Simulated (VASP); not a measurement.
Data:

```
LiCl
1.0
    0.00000     2.48123     2.48123
    2.48123     0.00000     2.48123
    2.48123     2.48123     0.00000
Li Cl
1 1
Direct
  0.00000   0.00000   0.00000
  0.50000   0.50000   0.50000
```

The numbers are results of LDA (Ceperley-Alder, Perdew-Zunger), VASP's LDA PAW potentials (set 64) (plane waves; VASP 6.6.1), not measurements. Settings: 520 eV cut-off, 9×9×9 Γ-centred mesh, Gaussian smearing of 0.010 eV, potentials Li_sv Cl.

Q: The job: LiCl (space group Fm-3m), 2 atoms, LDA, DFPT for ε and Born charges (no phonon modes), 520 eV, 9×9×9 Γ-centred mesh. Roughly how much core time does it take on a busy server core?

A: About 5 core-minutes (one run on a shared machine, a rough figure). It had 35 irreducible k-points, 9 bands, up to 869 plane waves and 166 electronic steps.

The structure comes from a computed database's LiCl entry (Fm-3m); how it stands against other phases isn't given here. It was relaxed first, which changed the volume by -7 %.
